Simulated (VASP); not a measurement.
These are r2SCAN meta-GGA, VASP's PBE PAW potentials (set 64) (plane waves; VASP) values and carry that method's errors.

The input files of a VASP run:

POSCAR:
```
Zr2Si
1
   -3.2780006738     3.2780006738     2.6319102606
    3.2780006738    -3.2780006738     2.6319102606
    3.2780006738     3.2780006738    -2.6319102606
Zr Si
4 2
Direct
  0.1580617905   0.6580617905   0.8161235810
  0.8419382095   0.3419382095   0.1838764190
  0.6580617905   0.8419382095   0.5000000000
  0.3419382095   0.1580617905   0.5000000000
  0.7500000000   0.7500000000   0.0000000000
  0.2500000000   0.2500000000   0.0000000000
```

### INCAR
```
# general
SYSTEM  = Zr2Si
PREC    = Accurate
ENCUT   = 400
LREAL   = .FALSE.
LASPH   = .TRUE.

# electronic loop
EDIFF   = 1E-6
NELM    = 100
ALGO    = Normal
LMAXMIX = 4
LMIXTAU = .TRUE.

# smearing
ISMEAR  = 1
SIGMA   = 0.1

# functional
METAGGA = R2SCAN

# ions
IBRION  = 2
NSW     = 60
ISIF    = 3
EDIFFG  = -0.02

# output
LWAVE   = .FALSE.
LCHARG  = .FALSE.
```

**KPOINTS**
```
Regular mesh
0
G
  7 7 7
0 0 0
```

POTCAR, in this order: Zr_sv Si (PBE.64 set). Program: vasp_std.

The run wrote:

File OSZICAR:
```
       N       E                     dE             d eps       ncg     rms          rms(c)
DAV:   1     0.388086575271E+03    0.38809E+03   -0.26619E+04  2648   0.141E+03
DAV:   2    -0.895409935558E+02   -0.47763E+03   -0.47208E+03  3030   0.434E+02
DAV:   3    -0.136962842292E+03   -0.47422E+02   -0.46881E+02  4592   0.938E+01
DAV:   4    -0.140836121470E+03   -0.38733E+01   -0.38629E+01  3872   0.268E+01
DAV:   5    -0.141010180802E+03   -0.17406E+00   -0.17398E+00  3981   0.488E+00    0.312E+01
DAV:   6    -0.116065219735E+03    0.24945E+02   -0.21308E+01  3492   0.260E+01    0.981E+00
DAV:   7    -0.110793390154E+03    0.52718E+01   -0.41226E+00  2815   0.132E+01    0.281E+00
DAV:   8    -0.112585533344E+03   -0.17921E+01   -0.32451E+00  3068   0.109E+01    0.178E+00
DAV:   9    -0.113428584684E+03   -0.84305E+00   -0.44085E-01  3133   0.524E+00    0.113E+00
DAV:  10    -0.112687052554E+03    0.74153E+00   -0.12560E-01  2948   0.244E+00    0.323E-01
DAV:  11    -0.113419558932E+03   -0.73251E+00   -0.24103E-01  2746   0.390E+00    0.265E-01
DAV:  12    -0.113424461431E+03   -0.49025E-02   -0.89155E-03  4207   0.490E-01    0.258E-01
DAV:  13    -0.113419602100E+03    0.48593E-02   -0.23039E-04  3426   0.942E-02    0.258E-01
DAV:  14    -0.113345982421E+03    0.73620E-01   -0.89801E-02  3115   0.179E+00    0.487E-01
DAV:  15    -0.113512802220E+03   -0.16682E+00   -0.21382E-01  2652   0.322E+00    0.466E-01
DAV:  16    -0.113512369273E+03    0.43295E-03   -0.81968E-03  3898   0.447E-01    0.360E-01
DAV:  17    -0.113512084358E+03    0.28491E-03   -0.19268E-04  3584   0.800E-02    0.317E-01
DAV:  18    -0.113512583486E+03   -0.49913E-03   -0.78239E-04  2731   0.184E-01    0.157E-01
DAV:  19    -0.113512529799E+03    0.53687E-04   -0.33997E-04  3343   0.111E-01    0.897E-02
DAV:  20    -0.113512399281E+03    0.13052E-03   -0.20105E-04  3160   0.620E-02    0.621E-02
DAV:  21    -0.113512374943E+03    0.24339E-04   -0.16903E-05  3020   0.145E-02    0.565E-02
DAV:  22    -0.113512350152E+03    0.24791E-04   -0.24242E-05  2409   0.192E-02    0.408E-02
DAV:  23    -0.113512325939E+03    0.24213E-04   -0.12605E-04  3446   0.551E-02    0.110E-02
DAV:  24    -0.113512321097E+03    0.48417E-05   -0.75275E-06  3247   0.123E-02    0.769E-03
DAV:  25    -0.113512321256E+03   -0.15840E-06   -0.10397E-06  1770   0.687E-03
   1 F= -.11351232E+03 E0= -.11351294E+03  d E =-.113512E+03
       N       E                     dE             d eps       ncg     rms          rms(c)
DAV:   1    -0.114610770085E+03   -0.10984E+01   -0.52494E+01  2656   0.579E+01    0.104E+01
DAV:   2    -0.113713255475E+03    0.89751E+00   -0.54800E+00  3184   0.158E+01    0.443E+00
DAV:   3    -0.113471865417E+03    0.24139E+00   -0.18865E+00  3606   0.818E+00    0.189E+00
DAV:   4    -0.113399514273E+03    0.72351E-01   -0.30064E-01  2980   0.356E+00    0.829E-01
DAV:   5    -0.113440578879E+03   -0.41065E-01   -0.27718E-01  3544   0.325E+00    0.265E-01
DAV:   6    -0.113475901390E+03   -0.35323E-01   -0.73814E-02  3334   0.158E+00    0.361E-01
DAV:   7    -0.113474322546E+03    0.15788E-02   -0.26035E-02  4302   0.826E-01    0.112E-01
DAV:   8    -0.113480347079E+03   -0.60245E-02   -0.14875E-02  3660   0.799E-01    0.140E-01
DAV:   9    -0.113481251446E+03   -0.90437E-03   -0.38422E-03  3000   0.438E-01    0.386E-02
DAV:  10    -0.113481526524E+03   -0.27508E-03   -0.29491E-04  3517   0.136E-01    0.215E-02
DAV:  11    -0.113481532676E+03   -0.61514E-05   -0.41119E-05  3633   0.272E-02    0.137E-02
DAV:  12    -0.113481535925E+03   -0.32493E-05   -0.37663E-05  4206   0.370E-02    0.478E-03
DAV:  13    -0.113481541238E+03   -0.53130E-05   -0.15936E-05  3284   0.207E-02    0.156E-03
DAV:  14    -0.113481541552E+03   -0.31448E-06   -0.39428E-07  1448   0.396E-03
   2 F= -.11348154E+03 E0= -.11348130E+03  d E =0.307797E-01
       N       E                     dE             d eps       ncg     rms          rms(c)
DAV:   1    -0.113953068780E+03   -0.47153E+00   -0.17801E+01  2656   0.332E+01    0.668E+00
DAV:   2    -0.113625798435E+03    0.32727E+00   -0.16513E+00  2792   0.899E+00    0.243E+00
DAV:   3    -0.113524908755E+03    0.10089E+00   -0.59716E-01  3525   0.466E+00    0.130E+00
DAV:   4    -0.113537650425E+03   -0.12742E-01   -0.97821E-02  2941   0.206E+00    0.523E-01
DAV:   5    -0.113522911080E+03    0.14739E-01   -0.79278E-02  3506   0.184E+00    0.179E-01
DAV:   6    -0.113546450636E+03   -0.23540E-01   -0.20515E-02  3104   0.900E-01    0.186E-01
DAV:   7    -0.113547190519E+03   -0.73988E-03   -0.74286E-03  4461   0.401E-01    0.116E-01
DAV:   8    -0.113547517790E+03   -0.32727E-03   -0.18586E-03  3972   0.271E-01    0.564E-02
DAV:   9    -0.113547831352E+03   -0.31356E-03   -0.58046E-04  2731   0.175E-01    0.125E-02
DAV:  10    -0.113547868207E+03   -0.36855E-04   -0.29346E-05  3391   0.359E-02    0.821E-03
DAV:  11    -0.113547877353E+03   -0.91459E-05   -0.70943E-06  2930   0.125E-02    0.344E-03
DAV:  12    -0.113547879088E+03   -0.17347E-05   -0.43473E-06  2162   0.161E-02    0.227E-03
DAV:  13    -0.113547881557E+03   -0.24689E-05   -0.96550E-07  1429   0.740E-03    0.215E-03
DAV:  14    -0.113547881214E+03    0.34251E-06   -0.39880E-07  1405   0.405E-03
   3 F= -.11354788E+03 E0= -.11354817E+03  d E =-.355600E-01
```

**OUTCAR**
```
------------------------ aborting loop because EDIFF is reached ----------------------------------------
  FORCE on cell =-STRESS in cart. coord.  units (eV):
  Direction    XX          YY          ZZ          XY          YZ          ZX
  --------------------------------------------------------------------------------------
  Total        0.0158555      0.0158555     -0.1091155      0.0000000     -0.0000000      0.0000000
  in kB        0.2186120      0.2186120     -1.5044552      0.0000000     -0.0000000      0.0000000
  external PRESSURE =      -0.3557437 kB  Pullay stress =       0.0000000 kB
  volume of cell :      116.20
      direct lattice vectors                 reciprocal lattice vectors
    -3.308385189  3.308385189  2.654150464     0.000000000  0.151131132  0.188384196
     3.308385189 -3.308385189  2.654150464     0.151131132  0.000000000  0.188384196
     3.308385189  3.308385189 -2.654150464     0.151131132  0.151131132  0.000000000
 POSITION                                       TOTAL-FORCE (eV/Angst)
 -----------------------------------------------------------------------------------
      4.35318      1.04480     -0.00000         0.002049      0.002049      0.000000
     -1.04480      2.26359      2.65415        -0.002049     -0.002049     -0.000000
      2.26359      1.04480      2.65415        -0.002049      0.002049     -0.000000
      1.04480      2.26359      0.00000         0.002049     -0.002049     -0.000000
      0.00000      0.00000      3.98123        -0.000000      0.000000     -0.000000
      0.00000      0.00000      1.32708         0.000000      0.000000     -0.000000
 -----------------------------------------------------------------------------------
    total drift:                               -0.000000      0.000000     -0.000000
  FREE ENERGIE OF THE ION-ELECTRON SYSTEM (eV)
  ---------------------------------------------------
  free  energy   TOTEN  =      -113.5478812142 eV

  energy  without entropy=     -113.5487424206  energy(sigma->0) =     -113.54816828

 reached required accuracy - stopping structural energy minimisation
```
(Selected blocks of OUTCAR.)

**CONTCAR**
```
Zr2Si
   1.00000000000000
    -3.3083851891054623    3.3083851891054623    2.6541504641007432
     3.3083851891054623   -3.3083851891054623    2.6541504641007432
     3.3083851891054623    3.3083851891054623   -2.6541504641007432
  Zr              Si
     4     2
Direct
     0.1579016002861814    0.6579016002861813    0.8158032005723628
     0.8420983997138187    0.3420983997138186    0.1841967994276373
     0.6579016002861813    0.8420983997138187    0.5000000000000000
     0.3420983997138186    0.1579016002861814    0.5000000000000000
     0.7500000000000000    0.7500000000000000    0.0000000000000000
     0.2500000000000000    0.2500000000000000    0.0000000000000000
```

Energy and stress use the plane-wave basis of the starting cell.

The structure comes from a computed database's Zr2Si entry (I4/mcm); how it stands against other phases isn't given here. This run relaxes it. Symmetry was kept, so distortions that lower it aren't found. The start is the result of an earlier pass.
